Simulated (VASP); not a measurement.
All values below come from PBEsol GGA, VASP's PBE PAW potentials (set 64) (plane waves; VASP).

VASP input:

**POSCAR**
```
GeSb4Te7
1
    4.2584774413    -0.0000000000     0.0000000000
   -2.1292387206     3.6879498758     0.0000000000
    0.0000000000     0.0000000000    23.2921174087
Ge Sb Te
1 4 7
Direct
  0.0000000000   0.0000000000   0.5000000000
  0.6666670000   0.3333330000   0.9158023837
  0.3333330000   0.6666670000   0.0841976163
  0.3333330000   0.6666670000   0.3445436333
  0.6666670000   0.3333330000   0.6554563667
  0.3333330000   0.6666670000   0.8418618308
  0.6666670000   0.3333330000   0.1581381692
  1.0000000000   0.0000000000   0.7289778694
  0.0000000000   0.0000000000   0.2710221306
  0.6666670000   0.3333330000   0.4290836186
  0.3333330000   0.6666670000   0.5709163814
  0.0000000000   1.0000000000   0.0000000000
```

**INCAR**
```
ALGO = Normal
EDIFF = 1E-7
ENCUT = 400
GGA = PS
ISIF = 2
ISMEAR = -5
LASPH = .TRUE.
LCHARG = .TRUE.
LEFG = .TRUE.
LMAXMIX = 4
LORBIT = 11
LREAL = .FALSE.
LWAVE = .FALSE.
NEDOS = 601
NELM = 100
PREC = Accurate
SYSTEM = GeSb4Te7
```

**KPOINTS**
```
Automatic mesh
0
Gamma
7 7 2
0 0 0
```

POTCAR, in this order: Ge_d Sb Te (PBE.64 set). Program: vasp_std.

**Question.** What will the output report for the number of irreducible k-points (NKPTS), number of bands (NBANDS), largest plane-wave count, number of space-group operations, FFT grid (NGX, NGY, NGZ)?

**Answer.** 
```json
{
 "number of irreducible k-points (NKPTS)": "16",
 "number of bands (NBANDS)": "45",
 "largest_plane_wave_count": "6684",
 "number_of_space_group_operations": "12",
 "FFT grid (NGX, NGY, NGZ)": "28 × 28 × 160"
}
```

The structure comes from a computed database's GeSb4Te7 entry (P-3m1); how it stands against other phases isn't given here. It was relaxed first, which changed the volume by -7 %.
